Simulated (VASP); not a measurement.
Computed with PBE GGA, VASP's PBE PAW potentials (set 64) (plane waves; VASP).

Input for VASP

File KPOINTS:
```
Automatic
0
G
 8 8 4
```

**INCAR**
```
SYSTEM = SnSe2
PREC = Accurate
ENCUT = 300
EDIFF = 1E-6
NELM = 100
ALGO = Normal
LREAL = .FALSE.
LASPH = .TRUE.
ISMEAR = 0
SIGMA = 0.01
GGA = PE
LMAXMIX = 4
LWAVE = .FALSE.
LCHARG = .FALSE.
ISIF = 2
```

**POSCAR**
```
SnSe2
1
    3.7639090000     0.0000000000     0.0000000000
   -1.8819550000     3.2596410000     0.0000000000
    0.0000000000     0.0000000000     6.3542170000
Sn Se
1 2
Direct
  0.0000000000   0.0000000000   0.0000000000
  0.6666670000   0.3333330000   0.7571000000
  0.3333330000   0.6666670000   0.2429000000
```

POTCAR, in this order: Sn_d Se (PBE.64 set). Program: vasp_std.

Output

File OUTCAR:
```
 ion  position               nearest neighbor table
   1  0.000  0.000  0.000-   2 2.67   3 2.67   2 2.67   3 2.67   2 2.67   3 2.67
   2  0.667  0.333  0.757-   1 2.67   1 2.67   1 2.67
   3  0.333  0.667  0.243-   1 2.67   1 2.67   1 2.67
  LATTYP: Found a hexagonal cell.
 ALAT       =     3.7639090000
 C/A-ratio  =     1.6881962343
 Subroutine PRICEL returns:
 Original cell was already a primitive cell.
 Subroutine GETGRP returns: Found 12 space group operations
The static configuration has the point symmetry D_3d.
The dynamic configuration has the point symmetry D_3d.
 Subroutine INISYM returns: Found 12 space group operations
 Subroutine IBZKPT returns following result:
 Found     35 irreducible k-points:

 Following reciprocal coordinates:
            Coordinates               Weight
  0.000000  0.000000  0.000000      1.000000
  0.125000 -0.000000  0.000000      6.000000
  0.250000 -0.000000  0.000000      6.000000
  0.375000 -0.000000  0.000000      6.000000
  0.500000 -0.000000  0.000000      3.000000
  0.125000  0.125000  0.000000      6.000000
  0.250000  0.125000  0.000000     12.000000
  0.375000  0.125000  0.000000     12.000000
  0.250000  0.250000  0.000000      6.000000
  0.375000  0.250000  0.000000      6.000000
  0.000000  0.000000  0.250000      2.000000
  0.125000 -0.000000  0.250000      6.000000
  0.000000  0.125000  0.250000      6.000000
  0.250000 -0.000000  0.250000      6.000000
  0.000000  0.250000  0.250000      6.000000
  0.375000 -0.000000  0.250000      6.000000
  0.000000  0.375000  0.250000      6.000000
  0.500000 -0.000000  0.250000      6.000000
  0.125000  0.125000  0.250000     12.000000
  0.250000  0.125000  0.250000     12.000000
 -0.125000  0.375000  0.250000     12.000000
  0.375000  0.125000  0.250000     12.000000
 -0.125000  0.500000  0.250000     12.000000
  0.250000  0.250000  0.250000     12.000000
  0.375000  0.250000  0.250000     12.000000
  0.000000  0.000000  0.500000      1.000000
  0.125000 -0.000000  0.500000      6.000000
  0.250000 -0.000000  0.500000      6.000000
  0.375000 -0.000000  0.500000      6.000000
  0.500000 -0.000000  0.500000      3.000000
  0.125000  0.125000  0.500000      6.000000
  0.250000  0.125000  0.500000     12.000000
  0.375000  0.125000  0.500000     12.000000
  0.250000  0.250000  0.500000      6.000000
  0.375000  0.250000  0.500000      6.000000
   k-points           NKPTS =     35   k-points in BZ     NKDIM =     35   number of bands    NBANDS=     17
   number of dos      NEDOS =    301   number of ions     NIONS =      3
   total plane-waves  NPLWV =  20736
   dimension x,y,z NGX =    24 NGY =   24 NGZ =   36
   dimension x,y,z NGXF=    48 NGYF=   48 NGZF=   72
   ions per type =               1   2
   PREC   = accura    normal or accurate (medium, high low for compatibility)
   ISTART =      0    job   : 0-new  1-cont  2-samecut
   ICHARG =      2    charge: 1-file 2-atom 10-const
   ISPIN  =      1    spin polarized calculation?
   LNONCOLLINEAR =      F non collinear calculations
   LSORBIT =      F    spin-orbit coupling
   INIWAV =      1    electr: 0-lowe 1-rand  2-diag
   ENCUT  =  300.0 eV  22.05 Ry    4.70 a.u.   5.32  5.32  8.97*2*pi/ulx,y,z
   NELM   =    100;   NELMIN=  2; NELMDL= -5     # of ELM steps
   EDIFF  = 0.1E-05   stopping-criterion for ELM
   LREAL  =      F    real-space projection
   NLSPLINE    = F    spline interpolate recip. space projectors
   LMAXMIX     =    4 max onsite mixed and CHGCAR
   VOSKOWN=      0    Vosko Wilk Nusair interpolation
   EDIFFG = 0.1E-04   stopping-criterion for IOM
   NSW    =      0    number of steps for IOM
...
```

File OSZICAR:
```
       N       E                     dE             d eps       ncg     rms          rms(c)
DAV:   1     0.156923379911E+03    0.15692E+03   -0.93755E+03  1199   0.123E+03
DAV:   2     0.172841785521E+01   -0.15519E+03   -0.15296E+03  1390   0.304E+02
DAV:   3    -0.116660819501E+02   -0.13394E+02   -0.13252E+02  1440   0.966E+01
DAV:   4    -0.119894571949E+02   -0.32338E+00   -0.32314E+00  1526   0.167E+01
DAV:   5    -0.119966824745E+02   -0.72253E-02   -0.72247E-02  1741   0.221E+00    0.536E+00
DAV:   6    -0.117452544552E+02    0.25143E+00   -0.56444E-01  1761   0.849E+00    0.349E+00
DAV:   7    -0.117216273065E+02    0.23627E-01   -0.17974E-01  1503   0.301E+00    0.978E-01
DAV:   8    -0.117210850348E+02    0.54227E-03   -0.13868E-02  1482   0.130E+00    0.285E-01
DAV:   9    -0.117215234745E+02   -0.43844E-03   -0.15315E-03  1437   0.285E-01    0.829E-02
DAV:  10    -0.117215293949E+02   -0.59205E-05   -0.11846E-04  1650   0.957E-02    0.321E-02
DAV:  11    -0.117215607883E+02   -0.31393E-04   -0.50559E-05  1333   0.424E-02    0.698E-03
DAV:  12    -0.117215615115E+02   -0.72318E-06   -0.16582E-06  1333   0.106E-02
   1 F= -.11721562E+02 E0= -.11721562E+02  d E =-.341974E-18
```

File OUTCAR:
```
------------------------ aborting loop because EDIFF is reached ----------------------------------------
  FORCE on cell =-STRESS in cart. coord.  units (eV):
  Direction    XX          YY          ZZ          XY          YZ          ZX
  --------------------------------------------------------------------------------------
  Total        3.1083855      3.1083858      3.1033490     -0.0000005      0.0000000      0.0000000
  in kB       63.8814141     63.8814215     63.7779079     -0.0000098      0.0000000      0.0000000
  external PRESSURE =      63.8469145 kB  Pullay stress =       0.0000000 kB
  volume of cell :       77.96
      direct lattice vectors                 reciprocal lattice vectors
     3.763909000  0.000000000  0.000000000     0.265681237  0.153391166  0.000000000
    -1.881955000  3.259641000  0.000000000     0.000000000  0.306782250  0.000000000
     0.000000000  0.000000000  6.354217000     0.000000000  0.000000000  0.157375803
 POSITION                                       TOTAL-FORCE (eV/Angst)
 -----------------------------------------------------------------------------------
      0.00000      0.00000      0.00000        -0.000000      0.000000      0.000000
      1.88196      1.08655      4.81078        -0.000000     -0.000000     -0.871023
     -0.00000      2.17310      1.54344         0.000000      0.000000      0.871023
 -----------------------------------------------------------------------------------
    total drift:                               -0.000000     -0.000000      0.000000
  FREE ENERGIE OF THE ION-ELECTRON SYSTEM (eV)
  ---------------------------------------------------
  free  energy   TOTEN  =       -11.7215615115 eV

  energy  without entropy=      -11.7215615115  energy(sigma->0) =      -11.72156151
```
(Selected blocks of OUTCAR.)

At this cut-off the stress carries a Pulay error, which pulls relaxed volumes low.

The structure is a computed database's SnSe2 entry with its cell scaled, so it isn't an equilibrium geometry: the pressure of about 64 kB shows that it is compressed at this level. How the phase stands against other phases isn't given here. The cell was not relaxed at this level.
